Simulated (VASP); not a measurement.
Here is a VASP 6.6.1 calculation.

Contents of INCAR:

```
SYSTEM = Cu5C2
PREC = Accurate
ENCUT = 520
EDIFF = 1E-6
ISMEAR = -1
SIGMA = 0.05
LREAL = .FALSE.
LASPH = .TRUE.
NELM = 100
ALGO = Fast
ISIF = 2
LWAVE = .FALSE.
LCHARG = .FALSE.
GGA = PE
NBANDS = 40
```

Contents of KPOINTS:

```
regular mesh
0
G
  12 12 1
  0 0 0
```

File POSCAR:

```
Cu5C2
1.0
    2.5560000000      0.0000000000      0.0000000000
   -1.2780000000      2.2135609321      0.0000000000
    0.0000000000      0.0000000000     29.3480000000
Cu C
5 2
Direct
    0.0000000000      0.0000000000      0.2214801690
    0.3333333333      0.6666666667      0.2925923402
    0.6666666667      0.3333333333      0.3637045114
    0.0000000000      0.0000000000      0.4348166826
    0.3333333333      0.6666666667      0.5059288538
    0.3333333333      0.6666666667      0.7785198310
    0.6666666667      0.3333333333      0.7785198310
```

Potentials or basis: VASP PAW PBE potentials, release 64 (Cu, C).

Command:

```bash
$ cat potpaw_PBE.64/Cu/POTCAR potpaw_PBE.64/C/POTCAR > POTCAR
$ mpirun -np 1 vasp_std > vasp.out
```

Task: Estimate the band gap on the k mesh.

Result: None (metal or under the smearing width).

Task: Estimate the largest force.

Result: 0.008 eV/Å.

Forces in eV/Å, atoms in the order of the input:
```
Cu   0.000  0.000  0.001
Cu   0.000  0.000  0.008
Cu   0.000  0.000  0.000
Cu   0.000  0.000 -0.007
Cu   0.000  0.000 -0.003
C    0.000  0.000  0.000
C    0.000  0.000  0.000
```

Time and hardware: the PBE single point behind this (7 atoms in its input) took 5.3 min of wall time on one MPI rank of Intel Xeon Platinum 8259CL (Skylake/Cascade Lake). The host was shared, so the time is rough.
